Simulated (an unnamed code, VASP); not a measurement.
# GaSb (GaSb(110)): VASP beside the unnamed code, part 3 of 3

Aim: how closely do two programs agree when they are given the same cell, functional and k mesh?  The structure shown is the end of the VASP relaxation below.

VASP 6.6.1 and the unnamed code.

So far: Set-up; VASP: relaxation, PBE; the unnamed code: single point, PBE; Comparison; VASP: band structure, PBE.

### 5. VASP: band structure, PBE (continued)

Level of this step: PBE; plane waves and PAW (Ga, Sb) (VASP).

Numbers of over 12 decimals in the logs are rounded to 6 here.

From OUTCAR (step 5):

```text
  Total       -2.1351009     -1.4507383     -0.9748842      0.0000000      0.0000000      0.0000000
  in kB       -3.7065360     -2.5184823     -1.6923994      0.0000000      0.0000000      0.0000000
  external PRESSURE =      -2.6391392 kB  Pullay stress =       0.0000000 kB

 POSITION                                       TOTAL-FORCE (eV/Angst)
 -----------------------------------------------------------------------------------
      0.00000      0.36361      8.50462        -0.000000      0.003145      0.011038
      2.20281      2.98915     10.08564        -0.000000      0.003186      0.016838
      0.00000      6.17378     12.40911        -0.000000     -0.000777      0.002116
      2.20281      3.07118     14.57945        -0.000000     -0.013353      0.016217
      0.00000      6.20168     16.81126        -0.000000     -0.002990      0.000000
      2.20281      3.07118     19.04306        -0.000000     -0.013353     -0.016217
      0.00000      6.17378     21.21340        -0.000000     -0.000777     -0.002116
      2.20281      2.98915     23.53687        -0.000000      0.003186     -0.016838
      0.00000      0.36361     25.11790         0.000000      0.003145     -0.011038
      0.00000      4.55938     10.22425        -0.000000      0.002367      0.016194
      2.20281      1.65946      7.71480        -0.000000      0.013842      0.001767
      0.00000      4.63033     14.61149        -0.000000     -0.022506      0.019539
      2.20281      1.50410     12.36373         0.000000      0.026884      0.010883
      0.00000      4.63033     19.01102        -0.000000     -0.022506     -0.019539
[...]
-----------------------------------------------------------------------------------
    total drift:                                0.000000     -0.033837      0.000005

  FREE ENERGIE OF THE ION-ELECTRON SYSTEM (eV)
  ---------------------------------------------------
  free  energy   TOTEN  =       -64.8112848673 eV

  energy  without entropy=      -64.8112848673  energy(sigma->0) =      -64.81128487

[... 2 parts as in an earlier step ...]

[... 1 further part left out ...]
[key lines of the parts left out:]
E-fermi :   0.3163
```

### 6. The unnamed code: band structure, PBE

The same cell, functional, mesh and smearing now go to the unnamed code, which takes its cutoff from its data sets.

The input, input.yaml:

```yaml
crystal:
  lattice:
    - [4.4056278575, 0.0, 0.0]
    - [0.0, 6.2304986668, 0.0]
    - [0.0, 0.0, 33.6225114299]
  atoms:
    - { symbol: Ga, position: [0.0, 0.058359373, 0.2529440836] }
    - { symbol: Ga, position: [0.5, 0.4797602061, 0.2999669161] }
    - { symbol: Ga, position: [0.0, 0.9908961447, 0.3690715275] }
    - { symbol: Ga, position: [0.5, 0.4929275659, 0.4336218257] }
    - { symbol: Ga, position: [0.0, 0.9953745748, 0.5] }
    - { symbol: Ga, position: [0.5, 0.4929275659, 0.5663781743] }
    - { symbol: Ga, position: [0.0, 0.9908961447, 0.6309284725] }
    - { symbol: Ga, position: [0.5, 0.4797602061, 0.7000330839] }
    - { symbol: Ga, position: [0.0, 0.058359373, 0.7470559164] }
    - { symbol: Sb, position: [0.0, 0.7317836541, 0.304089552] }
    - { symbol: Sb, position: [0.5, 0.2663452289, 0.2294532726] }
    - { symbol: Sb, position: [0.0, 0.7431709381, 0.4345747459] }
    - { symbol: Sb, position: [0.5, 0.2414086832, 0.3677217573] }
    - { symbol: Sb, position: [0.0, 0.7431709381, 0.5654252541] }
    - { symbol: Sb, position: [0.5, 0.2453218372, 0.5] }
    - { symbol: Sb, position: [0.0, 0.7317836541, 0.695910448] }
    - { symbol: Sb, position: [0.5, 0.2414086832, 0.6322782427] }
    - { symbol: Sb, position: [0.5, 0.2663452289, 0.7705467274] }
hamiltonian:
  xc: pbe
  pseudopotentials: { kind: paw }
kpoints:
  mp_grid: { grid: [6, 4, 1] }
  band_path:
    path:
      - [0.0, 0.0, 0.0]
      - [0.07692, 0.0, 0.0]
      - [0.15385, 0.0, 0.0]
      - [0.26923, 0.0, 0.0]
      - [0.34615, 0.0, 0.0]
      - [0.42308, 0.0, 0.0]
      - [0.5, 0.0, 0.0]
      - [0.5, 0.07692, 0.0]
      - [0.5, 0.19231, 0.0]
      - [0.5, 0.26923, 0.0]
      - [0.5, 0.34615, 0.0]
      - [0.5, 0.46154, 0.0]
      - [0.5, 0.5, 0.0]
      - [0.42308, 0.5, 0.0]
      - [0.30769, 0.5, 0.0]
      - [0.23077, 0.5, 0.0]
      - [0.11538, 0.5, 0.0]
      - [0.03846, 0.5, 0.0]
      - [0.0, 0.5, 0.0]
      - [0.0, 0.38462, 0.0]
      - [0.0, 0.30769, 0.0]
      - [0.0, 0.23077, 0.0]
      - [0.0, 0.11538, 0.0]
      - [0.0, 0.03846, 0.0]
      - [0.03846, 0.03846, 0.0]
      - [0.11538, 0.11538, 0.0]
      - [0.19231, 0.19231, 0.0]
      - [0.30769, 0.30769, 0.0]
      - [0.38462, 0.38462, 0.0]
      - [0.5, 0.5, 0.0]
    npoints: 1
scf:
  occupations: { method: gaussian, width: 0.03 }
  n_extra_bands: 15
efield:
  axis: 3
  dipole_correction: true
  ramp_width: 0.04
output:
  forces: true
  eigenvalues: true
```

The run is started by

```console
$ dft run input.yaml --threads 8 --pin off --max-ram 18432MiB --backend cpu --events-out ev --progress --plain --runs-dir out
```

Output:

```text
[...]
Crystal: 18 atoms, lattice volume = 922.913 Å³
Basis set: ecut = 420 eV, 18071 PW (Γ), exchange–correlation on 60×90×450 points (8 copies of the dense FFT grid, shifted against one another)
Bands: 141, of which v1, the nominal top of the filled ones, is band 126 counted from 1 (125 counted from 0)
Symmetry: 2 space group operations
[...]
k-point 0: bands = [... 122 lower, 1.9693, 2.0155, 2.1919, 2.3012, 2.5926, 3.3251, 3.3925, 3.4246, ... 11 higher]
  k-point 1: bands = [... 122 lower, 1.7401, 1.7445, 1.7729, 1.8151, 2.9964, 3.0320, 3.1884, 3.3940, ... 11 higher]
  k-point 2: bands = [... 122 lower, 1.2948, 1.3176, 1.3704, 1.4186, 2.6514, 2.8288, 2.8814, 3.3206, ... 11 higher]
  k-point 11: bands = [... 122 lower, 1.0603, 1.1428, 1.4343, 1.4911, 2.6700, 3.1915, 3.3060, 4.1360, ... 11 higher]
[key lines of the parts left out:]
SCF converged after 10 iterations
Free energy (F): -92408.960917 eV
Fermi energy:    2.446866 eV
Dipole field:    D = 0.000026 V/Å  (p = 0.000132 e·Å, saw-weighted, corrected)
Work function:   Φ+ = 4.3082 eV   Φ− = 4.3091 eV
```

The job ended after 2.2 min (8 threads of Arm Neoverse N1, shared host; peak memory 6.5 GiB).

### 7. Side by side

Both answers:

```
                     quantity  unnamed  VASP  difference
gap over the path points (eV)   0.291  0.313      -0.022
```

Levels at points of the path, from each program's valence-band top (eV; 4 filled, then empty):

```
k (reciprocal lattice)                                 unnamed                                    VASP
     0.000 0.000 0.000   -0.33 -0.29 -0.11 0.00 0.29 1.02 1.09   -0.33 -0.28 -0.11 0.00 0.31 1.02 1.10
     0.077 0.000 0.000  -0.59 -0.49 -0.29 -0.26 0.77 1.28 1.35  -0.58 -0.48 -0.29 -0.26 0.78 1.29 1.37
     0.154 0.000 0.000  -0.89 -0.82 -0.55 -0.38 1.09 1.45 1.47  -0.89 -0.82 -0.55 -0.37 1.11 1.46 1.48
     0.269 0.000 0.000  -1.35 -1.16 -0.94 -0.57 1.07 1.20 1.47  -1.35 -1.16 -0.93 -0.56 1.08 1.21 1.48
     0.346 0.000 0.000  -1.54 -1.31 -1.06 -0.72 0.87 1.02 1.15  -1.54 -1.29 -1.04 -0.71 0.87 1.03 1.15
     0.423 0.000 0.000  -1.63 -1.33 -1.13 -0.89 0.72 0.80 1.08  -1.63 -1.32 -1.11 -0.88 0.73 0.80 1.09
     0.500 0.000 0.000  -1.60 -1.30 -1.15 -0.99 0.67 0.70 1.03  -1.59 -1.30 -1.13 -0.97 0.67 0.70 1.03
     0.500 0.077 0.000  -1.56 -1.31 -1.14 -0.98 0.68 0.74 1.12  -1.55 -1.30 -1.12 -0.96 0.68 0.74 1.13
     0.500 0.192 0.000  -1.41 -1.32 -1.07 -0.95 0.78 0.89 1.40  -1.41 -1.32 -1.05 -0.93 0.78 0.89 1.41
     0.500 0.269 0.000  -1.34 -1.30 -1.01 -0.91 0.84 0.96 1.47  -1.34 -1.30 -1.00 -0.89 0.84 0.97 1.49
```

At this near-relaxed geometry the largest component of a force difference is 59 meV/Å. Among the levels compared (up to four filled and three empty ones at each point), filled levels agree within 24 meV and empty ones within 23 meV.

### 8. Summary of results

```json
{
  "r.m.s. force difference (single point, PBE)": "13 meV/Å",
  "r.m.s. force difference (band structure, PBE)": "13 meV/Å"
}
```

In words: The r.m.s. force difference is 13 meV/Å (band structure, PBE), beyond the 12 meV/Å picked in this series as the mark of a large difference. No further run finished for the single point, PBE pair; the unlike valence counts (252 against 72 electrons) are a candidate cause, untested here. No further run finished for the band structure, PBE pair; the unlike valence counts (252 against 72 electrons) are a candidate cause, untested here. 4 further runs on this material are not shown. How closely two codes agree says nothing of how well the functional describes the real material.

[Lines on the potential files, build, host, timing and source positions are cut from VASP's logs without a mark.]

[Logs are printed without paths, hosts, clocks, repeated set-up lines and the standing remarks that a program may print on its own settings, such as how far it seeks lower states.]

[Hosts, paths, dates, database ids (printed as entryN), source tags and the programs' standing remarks are cut or masked in the printed files.]
